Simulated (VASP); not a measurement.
Computed with vdW-DF-cx, VASP's PBE PAW potentials (set 64) (plane waves; VASP).

VASP input:

File POSCAR:
```
Ag
1
    0.0000000000     2.0293366583     2.0293366583
    2.0293366583     0.0000000000     2.0293366583
    2.0293366583     2.0293366583     0.0000000000
Ag
1
Direct
  0.0000000000   0.0000000000   0.0000000000
```

File KPOINTS:
```
k-points along high-symmetry lines
15
Line-mode
Reciprocal
  0.000000   0.000000   0.000000 ! GAMMA
  0.500000   0.000000   0.500000 ! X

  0.500000   0.000000   0.500000 ! X
  0.625000   0.250000   0.625000 ! U

  0.375000   0.375000   0.750000 ! K
  0.000000   0.000000   0.000000 ! GAMMA

  0.000000   0.000000   0.000000 ! GAMMA
  0.500000   0.500000   0.500000 ! L

  0.500000   0.500000   0.500000 ! L
  0.500000   0.250000   0.750000 ! W

  0.500000   0.250000   0.750000 ! W
  0.500000   0.000000   0.500000 ! X
```

INCAR:
```
PREC=Accurate
ICHARG=11   # fixed density
GGA=CX
LASPH=.True.
ENCUT=520   # plane-wave cut-off (eV)
NELM=100
SIGMA=0.05   # width (eV)
AGGAC=0.0
LUSE_VDW=.True.
LREAL=.False.
ISMEAR=0   # Gaussian
SYSTEM=Ag
LORBIT=11
LWAVE=.False.
LMAXMIX=4
EDIFF=1E-7   # SCF stop (eV)
ALGO=Normal   # blocked Davidson
LCHARG=.False.
```

POTCAR, in this order: Ag (PBE.64 set). Program: vasp_std. Read from the step before: CHGCAR.

The resulting files:

File OSZICAR:
```
       N       E                     dE             d eps       ncg     rms          rms(c)
DAV:   1     0.499336704307E+02    0.49934E+02   -0.58275E+03  1660   0.110E+03
DAV:   2    -0.149632695234E-01   -0.49949E+02   -0.47745E+02  1685   0.212E+02
DAV:   3    -0.377904699538E+00   -0.36294E+00   -0.36284E+00  1902   0.223E+01
DAV:   4    -0.378709225650E+00   -0.80453E-03   -0.80452E-03  1923   0.949E-01
DAV:   5    -0.378715304157E+00   -0.60785E-05   -0.60783E-05  1862   0.688E-02
DAV:   6    -0.378715369804E+00   -0.65647E-07   -0.64909E-07  1862   0.595E-03
   1 F= -.37871537E+00 E0= -.37840195E+00  d E =-.626850E-03
```

### OUTCAR
```
 val. band max:        9.7471150344   @ k =   0.5000   0.4107   0.5893

 cond. band min:       9.7498341323   @ k =   0.4643   0.0000   0.4643



 k-point     1 :       0.0000    0.0000    0.0000
  band No.  band energies     occupation
      1       0.5939      2.00000
      2       3.6783      2.00000
      3       3.6783      2.00000
      4       3.6783      2.00000
      5       4.7550      2.00000
      6       4.7550      2.00000
      7      24.6627      0.00000
      8      28.2745      0.00000
      9      28.2745      0.00000

 k-point     2 :       0.0357    0.0000    0.0357
  band No.  band energies     occupation
      1       0.6484      2.00000
      2       3.6562      2.00000
      3       3.6985      2.00000
      4       3.6985      2.00000
      5       4.7326      2.00000
      6       4.7644      2.00000
      7      24.6862      0.00000
      8      28.0430      0.00000
      9      28.1515      0.00000

 k-point     3 :       0.0714    0.0000    0.0714
  band No.  band energies     occupation
      1       0.8098      2.00000
      2       3.5915      2.00000
      3       3.7586      2.00000
      4       3.7586      2.00000
      5       4.6686      2.00000
      6       4.7922      2.00000
      7      24.7544      0.00000
      8      27.5038      0.00000
      9      27.7736      0.00000

 k-point     4 :       0.1071    0.0000    0.1071
  band No.  band energies     occupation
      1       1.0712      2.00000
      2       3.4887      2.00000
      3       3.8575      2.00000
      4       3.8575      2.00000
      5       4.5731      2.00000
      6       4.8373      2.00000
      7      24.8601      0.00000
      8      26.8787      0.00000
      9      27.1425      0.00000

 k-point     5 :       0.1429    0.0000    0.1429
  band No.  band energies     occupation
      1       1.4167      2.00000
      2       3.3548      2.00000
      3       3.9931      2.00000
      4       3.9931      2.00000
...
```

The density is held fixed in this step, so its total energy and stress have no physical meaning. Ag is a metal: the band edges at the top of the OUTCAR part are only the highest filled and lowest empty levels on the path, not a gap. The filling is set by the k-points of the path alone, so the Fermi level has to be taken from the self-consistent run on a regular mesh.

The compound is Ag in the fcc structure. It was relaxed first.
